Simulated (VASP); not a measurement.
All values below come from PBE GGA, VASP's PBE PAW potentials (set 64) (plane waves; VASP).

VASP input:

**INCAR**
```
ALGO = Fast
EDIFF = 1E-5
EDIFFG = -0.03
ENCUT = 400
GGA = PE
IBRION = 2
ISIF = 2
ISMEAR = 0
ISPIN = 2
ISYM = 0
LASPH = .True.
LCHARG = .False.
LMAXMIX = 4
LORBIT = 10
LREAL = Auto
LWAVE = .True.
MAGMOM = 71*0.0282
NELECT = 634.0
NELM = 100
NELMIN = 4
NSW = 70
NUPDOWN = 2
PREC = Normal
SIGMA = 0.05
SYSTEM = AlZn35O35
```

POSCAR:
```
AlZn35O35
1
    4.9323206973    -8.5430314063     0.0000000000
    4.9323206973     8.5430314063     0.0000000000
    0.0000000000     0.0000000000    10.5847754337
Zn O Al
35 35 1
Direct
  0.2222220000   0.1111110000   0.2500000000
  0.1111110000   0.2222220000   0.0000000000
  0.2222220000   0.1111110000   0.7500000000
  0.1143990000   0.2226240000   0.4985370000
  0.2199970000   0.4370680000   0.2512460000
  0.1111110000   0.5555560000   0.0000000000
  0.2222220000   0.4444440000   0.7500000000
  0.1074810000   0.5489290000   0.5020370000
  0.2222220000   0.7777780000   0.2500000000
  0.1111110000   0.8888890000   0.0000000000
  0.2222220000   0.7777780000   0.7500000000
  0.1111110000   0.8888890000   0.5000000000
  0.5555560000   0.1111110000   0.2500000000
  0.4444440000   0.2222220000   0.0000000000
  0.5555560000   0.1111110000   0.7500000000
  0.4444440000   0.2222220000   0.5000000000
  0.5555560000   0.4444440000   0.2500000000
  0.4444440000   0.5555560000   0.0000000000
  0.5555560000   0.4444440000   0.7500000000
  0.5555560000   0.7777780000   0.2500000000
  0.4444440000   0.8888890000   0.0000000000
  0.5555560000   0.7777780000   0.7500000000
  0.4444440000   0.8888890000   0.5000000000
  0.8888890000   0.1111110000   0.2500000000
  0.7777780000   0.2222220000   0.0000000000
  0.8888890000   0.1111110000   0.7500000000
  0.7777780000   0.2222220000   0.5000000000
  0.8888890000   0.4444440000   0.2500000000
  0.7777780000   0.5555560000   0.0000000000
  0.8888890000   0.4444440000   0.7500000000
  0.7777780000   0.5555560000   0.5000000000
  0.8888890000   0.7777780000   0.2500000000
  0.7777780000   0.8888890000   0.0000000000
  0.8888890000   0.7777780000   0.7500000000
  0.7777780000   0.8888890000   0.5000000000
  0.2222220000   0.1111110000   0.4410000000
  0.1111110000   0.2222220000   0.1910000000
  0.2222220000   0.1111110000   0.9410000000
  0.1111110000   0.2222220000   0.6910000000
  0.1111110000   0.5555560000   0.1910000000
  0.2222220000   0.4444440000   0.9410000000
  0.1111110000   0.5555560000   0.6910000000
  0.2222220000   0.7777780000   0.4410000000
  0.1111110000   0.8888890000   0.1910000000
  0.2222220000   0.7777780000   0.9410000000
  0.1111110000   0.8888890000   0.6910000000
  0.5555560000   0.1111110000   0.4410000000
  0.4444440000   0.2222220000   0.1910000000
  0.5555560000   0.1111110000   0.9410000000
  0.4444440000   0.2222220000   0.6910000000
  0.5555560000   0.4444440000   0.4410000000
  0.4444440000   0.5555560000   0.1910000000
  0.5555560000   0.4444440000   0.9410000000
  0.4444440000   0.5555560000   0.6910000000
  0.5555560000   0.7777780000   0.4410000000
  0.4444440000   0.8888890000   0.1910000000
  0.5555560000   0.7777780000   0.9410000000
  0.4444440000   0.8888890000   0.6910000000
  0.8888890000   0.1111110000   0.4410000000
  0.7777780000   0.2222220000   0.1910000000
  0.8888890000   0.1111110000   0.9410000000
  0.7777780000   0.2222220000   0.6910000000
  0.8888890000   0.4444440000   0.4410000000
  0.7777780000   0.5555560000   0.1910000000
  0.8888890000   0.4444440000   0.9410000000
  0.7777780000   0.5555560000   0.6910000000
  0.8888890000   0.7777780000   0.4410000000
  0.7777780000   0.8888890000   0.1910000000
  0.8888890000   0.7777780000   0.9410000000
  0.7777780000   0.8888890000   0.6910000000
  0.4439650000   0.5499550000   0.5023940000
```

KPOINTS:
```
Automatic mesh
0
Gamma
1 1 1
0 0 0
```

POTCAR, in this order: Zn O Al (PBE.64 set). Program: vasp_gam.

Output of the run:

### OSZICAR
```
...
RMM:   6    -0.313443463905E+03   -0.82886E-05   -0.91241E-05  1365   0.174E-02
  14 F= -.31344346E+03 E0= -.31344346E+03  d E =-.568344E-02  mag=     2.0000
       N       E                     dE             d eps       ncg     rms          rms(c)
DAV:   1    -0.313415620831E+03    0.27835E-01   -0.16048E+01  1536   0.757E+00    0.594E-01
RMM:   2    -0.313441717322E+03   -0.26096E-01   -0.27821E-01  1530   0.103E+00    0.302E-01
RMM:   3    -0.313443033996E+03   -0.13167E-02   -0.33068E-02  1530   0.387E-01    0.178E-01
RMM:   4    -0.313443012397E+03    0.21599E-04   -0.38573E-03  1547   0.145E-01    0.134E-01
RMM:   5    -0.313442883379E+03    0.12902E-03   -0.93448E-04  1530   0.699E-02    0.431E-02
RMM:   6    -0.313442911605E+03   -0.28226E-04   -0.31105E-04  1509   0.323E-02    0.298E-02
RMM:   7    -0.313442905891E+03    0.57134E-05   -0.59267E-05  1189   0.162E-02
  15 F= -.31344291E+03 E0= -.31344291E+03  d E =-.512543E-02  mag=     2.0000
       N       E                     dE             d eps       ncg     rms          rms(c)
DAV:   1    -0.313437221758E+03    0.56898E-02   -0.46144E+00  1556   0.405E+00    0.323E-01
RMM:   2    -0.313444626677E+03   -0.74049E-02   -0.79140E-02  1531   0.547E-01    0.161E-01
RMM:   3    -0.313444985229E+03   -0.35855E-03   -0.93262E-03  1532   0.207E-01    0.914E-02
RMM:   4    -0.313444981847E+03    0.33817E-05   -0.10989E-03  1546   0.770E-02    0.698E-02
RMM:   5    -0.313444946087E+03    0.35760E-04   -0.25540E-04  1502   0.366E-02    0.225E-02
RMM:   6    -0.313444953155E+03   -0.70679E-05   -0.83862E-05  1353   0.166E-02
  16 F= -.31344495E+03 E0= -.31344495E+03  d E =-.717270E-02  mag=     2.0000
       N       E                     dE             d eps       ncg     rms          rms(c)
DAV:   1    -0.313444953305E+03   -0.72183E-05   -0.25502E+00  1584   0.299E+00    0.222E-01
RMM:   2    -0.313448820652E+03   -0.38673E-02   -0.40656E-02  1531   0.391E-01    0.107E-01
RMM:   3    -0.313449034623E+03   -0.21397E-03   -0.48979E-03  1534   0.146E-01    0.629E-02
RMM:   4    -0.313449032733E+03    0.18900E-05   -0.52967E-04  1532   0.524E-02    0.486E-02
RMM:   5    -0.313449015547E+03    0.17187E-04   -0.13931E-04  1435   0.264E-02    0.132E-02
RMM:   6    -0.313449019693E+03   -0.41463E-05   -0.38094E-05  1098   0.115E-02
  17 F= -.31344902E+03 E0= -.31344902E+03  d E =-.406654E-02  mag=     2.0000
       N       E                     dE             d eps       ncg     rms          rms(c)
DAV:   1    -0.313417923935E+03    0.31092E-01   -0.22984E+01  1536   0.899E+00    0.672E-01
RMM:   2    -0.313453119082E+03   -0.35195E-01   -0.37051E-01  1530   0.119E+00    0.327E-01
RMM:   3    -0.313455216096E+03   -0.20970E-02   -0.45452E-02  1534   0.447E-01    0.193E-01
RMM:   4    -0.313455237133E+03   -0.21037E-04   -0.50453E-03  1544   0.165E-01    0.153E-01
RMM:   5    -0.313455069518E+03    0.16761E-03   -0.13245E-03  1532   0.809E-02    0.413E-02
RMM:   6    -0.313455107529E+03   -0.38011E-04   -0.34949E-04  1517   0.353E-02    0.341E-02
RMM:   7    -0.313455101099E+03    0.64301E-05   -0.75931E-05  1220   0.176E-02
  18 F= -.31345510E+03 E0= -.31345510E+03  d E =-.101479E-01  mag=     2.0000
       N       E                     dE             d eps       ncg     rms          rms(c)
DAV:   1    -0.313453807632E+03    0.12999E-02   -0.32249E+00  1584   0.343E+00    0.272E-01
RMM:   2    -0.313459496453E+03   -0.56888E-02   -0.60649E-02  1532   0.493E-01    0.149E-01
RMM:   3    -0.313459822685E+03   -0.32623E-03   -0.73839E-03  1535   0.186E-01    0.849E-02
RMM:   4    -0.313459807650E+03    0.15035E-04   -0.79306E-04  1541   0.646E-02    0.661E-02
RMM:   5    -0.313459775870E+03    0.31781E-04   -0.21586E-04  1492   0.337E-02    0.208E-02
RMM:   6    -0.313459782912E+03   -0.70420E-05   -0.66195E-05  1305   0.155E-02
  19 F= -.31345978E+03 E0= -.31345978E+03  d E =-.468181E-02  mag=     2.0000
       N       E                     dE             d eps       ncg     rms          rms(c)
DAV:   1    -0.313453460283E+03    0.63156E-02   -0.42581E+00  1552   0.394E+00    0.318E-01
RMM:   2    -0.313460977500E+03   -0.75172E-02   -0.80265E-02  1535   0.567E-01    0.171E-01
RMM:   3    -0.313461419327E+03   -0.44183E-03   -0.97682E-03  1533   0.213E-01    0.960E-02
RMM:   4    -0.313461403962E+03    0.15365E-04   -0.10434E-03  1541   0.743E-02    0.740E-02
RMM:   5    -0.313461365115E+03    0.38848E-04   -0.27906E-04  1510   0.385E-02    0.234E-02
RMM:   6    -0.313461374184E+03   -0.90692E-05   -0.85366E-05  1385   0.176E-02
  20 F= -.31346137E+03 E0= -.31346137E+03  d E =-.627309E-02  mag=     2.0000
       N       E                     dE             d eps       ncg     rms          rms(c)
DAV:   1    -0.313454882620E+03    0.64825E-02   -0.50968E+00  1552   0.433E+00    0.341E-01
RMM:   2    -0.313464315607E+03   -0.94330E-02   -0.99930E-02  1536   0.609E-01    0.154E-01
RMM:   3    -0.313464829999E+03   -0.51439E-03   -0.11744E-02  1548   0.229E-01    0.990E-02
RMM:   4    -0.313464806453E+03    0.23547E-04   -0.12006E-03  1544   0.788E-02    0.715E-02
RMM:   5    -0.313464757444E+03    0.49009E-04   -0.31589E-04  1515   0.400E-02    0.207E-02
RMM:   6    -0.313464767373E+03   -0.99297E-05   -0.88420E-05  1386   0.183E-02
  21 F= -.31346477E+03 E0= -.31346477E+03  d E =-.339319E-02  mag=     2.0000
       N       E                     dE             d eps       ncg     rms          rms(c)
DAV:   1    -0.313456228846E+03    0.85286E-02   -0.48313E+00  1540   0.421E+00    0.330E-01
RMM:   2    -0.313465201710E+03   -0.89729E-02   -0.94996E-02  1535   0.594E-01    0.151E-01
RMM:   3    -0.313465683207E+03   -0.48150E-03   -0.11128E-02  1542   0.223E-01    0.976E-02
RMM:   4    -0.313465659044E+03    0.24162E-04   -0.11424E-03  1543   0.770E-02    0.707E-02
RMM:   5    -0.313465611722E+03    0.47322E-04   -0.30187E-04  1514   0.392E-02    0.206E-02
RMM:   6    -0.313465621370E+03   -0.96477E-05   -0.85767E-05  1378   0.180E-02
  22 F= -.31346562E+03 E0= -.31346562E+03  d E =-.424719E-02  mag=     2.0000
       N       E                     dE             d eps       ncg     rms          rms(c)
DAV:   1    -0.313456759936E+03    0.88518E-02   -0.57351E+00  1540   0.462E+00    0.369E-01
RMM:   2    -0.313467502971E+03   -0.10743E-01   -0.11470E-01  1539   0.659E-01    0.187E-01
RMM:   3    -0.313468025602E+03   -0.52263E-03   -0.13236E-02  1532   0.248E-01    0.112E-01
RMM:   4    -0.313467987657E+03    0.37945E-04   -0.14117E-03  1541   0.853E-02    0.820E-02
RMM:   5    -0.313467927443E+03    0.60214E-04   -0.37180E-04  1526   0.438E-02    0.254E-02
RMM:   6    -0.313467938750E+03   -0.11307E-04   -0.10875E-04  1431   0.204E-02    0.205E-02
RMM:   7    -0.313467935476E+03    0.32737E-05   -0.26440E-05  1006   0.104E-02
  23 F= -.31346794E+03 E0= -.31346794E+03  d E =-.231411E-02  mag=     2.0000
       N       E                     dE             d eps       ncg     rms          rms(c)
DAV:   1    -0.313467776972E+03    0.16178E-03   -0.10868E-01  1696   0.635E-01    0.573E-02
RMM:   2    -0.313467972308E+03   -0.19534E-03   -0.21167E-03  1539   0.898E-02    0.261E-02
RMM:   3    -0.313467983559E+03   -0.11251E-04   -0.24974E-04  1485   0.339E-02    0.128E-02
RMM:   4    -0.313467983736E+03   -0.17720E-06   -0.26752E-05   981   0.116E-02
  24 F= -.31346798E+03 E0= -.31346798E+03  d E =-.236237E-02  mag=     2.0000
       N       E                     dE             d eps       ncg     rms          rms(c)
DAV:   1    -0.313467220902E+03    0.76266E-03   -0.13409E+00  1578   0.223E+00    0.175E-01
RMM:   2    -0.313469320928E+03   -0.21000E-02   -0.22602E-02  1528   0.306E-01    0.105E-01
RMM:   3    -0.313469430891E+03   -0.10996E-03   -0.26723E-03  1530   0.112E-01    0.559E-02
RMM:   4    -0.313469420639E+03    0.10252E-04   -0.28539E-04  1531   0.389E-02    0.401E-02
RMM:   5    -0.313469410666E+03    0.99734E-05   -0.75772E-05  1376   0.201E-02
  25 F= -.31346941E+03 E0= -.31346941E+03  d E =-.142693E-02  mag=     2.0000
```

**OUTCAR**
```
------------------------ aborting loop because EDIFF is reached ----------------------------------------
  FORCE on cell =-STRESS in cart. coord.  units (eV):
  Direction    XX          YY          ZZ          XY          YZ          ZX
  --------------------------------------------------------------------------------------
  Total      -16.0451974    -16.8049010    -16.7011922     -0.8715510     -1.1597469      2.1757160
  in kB      -28.8191185    -30.1836382    -29.9973647     -1.5654113     -2.0830459      3.9078496
  external PRESSURE =     -29.6667071 kB  Pullay stress =       0.0000000 kB
  volume of cell :      892.02
      direct lattice vectors                 reciprocal lattice vectors
     4.932320697 -8.543031406  0.000000000     0.101372159 -0.058527234  0.000000000
     4.932320697  8.543031406  0.000000000     0.101372159  0.058527234  0.000000000
     0.000000000  0.000000000 10.584775434     0.000000000  0.000000000  0.094475316
  FREE ENERGIE OF THE ION-ELECTRON SYSTEM (eV)
  ---------------------------------------------------
  free  energy   TOTEN  =      -313.4694106657 eV

  energy  without entropy=     -313.4694106657  energy(sigma->0) =     -313.46941067

 total charge

# of ion       s       p       d       tot
------------------------------------------
    1        0.454   0.457   9.891  10.802
    2        0.452   0.453   9.889  10.795
    3        0.451   0.447   9.888  10.786
    4        0.473   0.388   9.824  10.684
    5        0.517   0.390   9.818  10.724
    6        0.452   0.453   9.889  10.794
    7        0.451   0.438   9.881  10.770
    8        0.472   0.388   9.824  10.684
    9        0.454   0.458   9.891  10.803
   10        0.451   0.450   9.889  10.789
   11        0.451   0.448   9.888  10.787
   12        0.449   0.436   9.882  10.767
   13        0.454   0.455   9.891  10.800
   14        0.451   0.448   9.888  10.788
   15        0.453   0.453   9.890  10.797
   16        0.446   0.435   9.883  10.764
   17        0.449   0.443   9.887  10.778
   18        0.449   0.444   9.886  10.778
   19        0.455   0.448   9.887  10.790
   20        0.449   0.443   9.887  10.778
   21        0.451   0.449   9.888  10.788
   22        0.456   0.449   9.887  10.791
   23        0.446   0.435   9.883  10.764
   24        0.453   0.449   9.888  10.790
   25        0.451   0.450   9.889  10.791
   26        0.453   0.451   9.888  10.793
   27        0.451   0.452   9.889  10.792
   28        0.453   0.449   9.888  10.790
   29        0.450   0.447   9.888  10.785
   30        0.454   0.452   9.889  10.794
   31        0.452   0.438   9.882  10.772
   32        0.453   0.454   9.891  10.798
   33        0.450   0.447   9.888  10.786
   34        0.452   0.450   9.889  10.791
   35        0.452   0.440   9.882  10.774
   36        1.581   3.437   0.000   5.018
   37        1.586   3.445   0.000   5.031
   38        1.578   3.454   0.000   5.032
   39        1.583   3.440   0.000   5.023
   40        1.586   3.445   0.000   5.030
   41        1.577   3.455   0.000   5.032
   42        1.584   3.441   0.000   5.025
   43        1.581   3.437   0.000   5.018
   44        1.579   3.453   0.000   5.033
   45        1.578   3.454   0.000   5.032
   46        1.579   3.454   0.000   5.033
   47        1.579   3.446   0.000   5.025
   48        1.579   3.454   0.000   5.033
   49        1.578   3.456   0.000   5.034
   50        1.579   3.456   0.000   5.035
   51        1.582   3.482   0.000   5.064
   52        1.581   3.442   0.000   5.022
   53        1.578   3.455   0.000   5.033
   54        1.591   3.494   0.000   5.085
   55        1.583   3.484   0.000   5.066
   56        1.579   3.455   0.000   5.034
   57        1.578   3.455   0.000   5.033
   58        1.580   3.456   0.000   5.035
   59        1.581   3.441   0.000   5.023
   60        1.580   3.456   0.000   5.036
   61        1.578   3.454   0.000   5.032
   62        1.578   3.457   0.000   5.035
   63        1.581   3.440   0.000   5.021
   64        1.579   3.451   0.000   5.030
   65        1.578   3.454   0.000   5.032
   66        1.580   3.456   0.000   5.036
   67        1.578   3.458   0.000   5.036
   68        1.579   3.451   0.000   5.030
   69        1.578   3.455   0.000   5.033
   70        1.580   3.456   0.000   5.036
   71        0.372   0.382   0.000   0.754
--------------------------------------------------
tot         71.591 136.746 345.860 554.197

 magnetization (x)

# of ion       s       p       d       tot
------------------------------------------
    1        0.012   0.002  -0.001   0.013
    2        0.007   0.003   0.001   0.011
    3        0.007   0.001   0.000   0.009
    4       -0.000   0.024   0.011   0.035
    5        0.071   0.030   0.002   0.103
    6        0.007   0.003   0.001   0.010
    7        0.017   0.004   0.000   0.020
    8       -0.001   0.024   0.011   0.035
    9        0.011   0.002  -0.001   0.012
   10        0.008   0.000  -0.001   0.008
...
```
(Selected blocks of OUTCAR.)

CONTCAR:
```
AlZn35O35
   1.00000000000000
     4.9323206972999998   -8.5430314063000008    0.0000000000000000
     4.9323206972999998    8.5430314063000008    0.0000000000000000
     0.0000000000000000    0.0000000000000000   10.5847754337000008
  Zn              O               Al
    35    35     1
Direct
     0.2206742365776061    0.1108018771634380    0.2494551725730797
     0.1118975866744093    0.2233713531196833    0.9978258998545402
     0.2207899936936803    0.1121457782699852    0.7475063032011826
     0.1226190923803185    0.2479303369330071    0.4882768208878880
     0.2042561867354585    0.4347971955910838    0.2660273691560518
     0.1117927216076642    0.5545700766272376    0.9981918073621487
     0.2251323067792932    0.4458351227106227    0.7432388523639785
     0.1239523151670580    0.5416693047536065    0.4895530420380018
     0.2206567560559497    0.7760056345085169    0.2493918651358790
     0.1122840113083520    0.8893071373019485    0.9995619905545077
     0.2208265353012300    0.7750206184752911    0.7479179473576281
     0.1124744140525022    0.8892545526329917    0.4992610573925874
     0.5556214666143048    0.1108676128280623    0.2511559560678989
     0.4431475801456582    0.2210270843113505    0.0023325548016367
     0.5559237630357278    0.1109696904004719    0.7528193665776760
     0.4415732187473799    0.2212907086396307    0.5028194966839132
     0.5503796809607254    0.4447671387160378    0.2510452239449323
     0.4393347439395486    0.5526184086621566    0.0053692539583942
     0.5604297558057256    0.4426385934793655    0.7559720653755274
     0.5505963701616465    0.7719972580000879    0.2505998497287989
     0.4430480955842010    0.8880631373230754    0.0023064155210677
     0.5603892716955848    0.7839917461496201    0.7560920805733677
     0.4415629782461842    0.8866624147437059    0.5028307256527197
     0.8883877851666678    0.1111754437151312    0.2503694365377057
     0.7787890146879258    0.2223076963433591    0.0003273929351616
     0.8931925695197200    0.1140005321728565    0.7485313810474437
     0.7773327780694937    0.2219556996628440    0.5017791077612113
     0.8882361296624155    0.4431796249601098    0.2505320472466036
     0.7784806155862199    0.5550081795588452    0.0031412809987118
     0.8930624698296384    0.4452763255252320    0.7488709051185347
     0.7838092501555235    0.5577138495306408    0.5023394845642645
     0.8885479511687783    0.7772914884088676    0.2493267002696283
     0.7786698822695499    0.8895418853574587    0.0028569017171311
     0.8903507430299642    0.7781819076033295    0.7523118171321099
     0.7836464704925273    0.8920110844461667    0.5023607643450975
     0.2210264908871753    0.1154218972376961    0.4398924148299833
     0.1087791831807298    0.2186097038851101    0.1861277227666391
     0.2226391974624215    0.1111903120715305    0.9372188125662277
     0.1128058507958794    0.2244870090638412    0.6803488798414882
     0.1087783011320818    0.5559193378106202    0.1867562455137503
     0.2231288266325385    0.4447137347605712    0.9324983712154691
     0.1124974754653692    0.5547627641978209    0.6812252620350556
     0.2210677833464055    0.7717970452440543    0.4397156804867423
     0.1106242299381445    0.8883462938758836    0.1898990520091345
     0.2224476181369436    0.7774057570412620    0.9375811567686936
     0.1118022071212033    0.8890255951255874    0.6883890101022948
     0.5530123154553734    0.1096756044875765    0.4419304057315703
     0.4447835987101108    0.2232419185474857    0.1932197591484643
     0.5549180592365307    0.1104020635315362    0.9420275242358350
     0.4457831977093760    0.2231444043841398    0.6909071394548207
     0.5460353561377874    0.4564989213756867    0.4485239445391460
     0.4307823360792844    0.5484730813499527    0.1967891128470466
     0.5545666974159840    0.4449086612285600    0.9438500131348754
     0.4580818562794602    0.5622131357747062    0.6820386856594166
     0.5467662512374145    0.7569115324170113    0.4480358192219516
     0.4446527470097002    0.8876799901022334    0.1931550169247660
     0.5545776302251355    0.7756402849639977    0.9439010713958533
     0.4457223740418590    0.8888158677527140    0.6909546624619675
     0.8891968803652374    0.1112534831386668    0.4409292963220485
     0.7761399221745862    0.2210925093116028    0.1899817620479061
     0.8886414499435468    0.1101475583714221    0.9381718423246771
     0.7775535522815030    0.2218911605180849    0.6908317364527200
     0.8903794301993404    0.4446744509412527    0.4411630690839398
     0.7723531470576185    0.5528925043993795    0.1938658627337715
     0.8886287781291370    0.4444464524432994    0.9385570356830157
     0.7798840627274229    0.5558381032881460    0.6904534719185667
     0.8892835405458424    0.7776082796156450    0.4394202404577035
     0.7726350510530793    0.8855448051446835    0.1935522334388794
     0.8885220970165375    0.7771937531473295    0.9417712460770792
     0.7798195161229863    0.8900502848561641    0.6905198172211910
     0.4545462478376129    0.5611892399689212    0.5127122869103923
```

At this cut-off the stress carries a Pulay error, which pulls relaxed volumes low. The cell is charged, with a uniform compensating background. The supercell is sampled at Γ alone, which is coarse: total energies, pressure and levels can be off, energies of defects by several tenths of an eV.

The cell is a supercell with a defect, built from ZnO (wurtzite): Al_Zn-vac_O, charge -1. NUPDOWN = 2 holds it in a triplet. The highest filled spin-up level (3.53 eV) lies above the lowest empty spin-down level (2.28 eV), so the energy and geometry are those of an imposed, most likely excited spin state, not of the ground state.
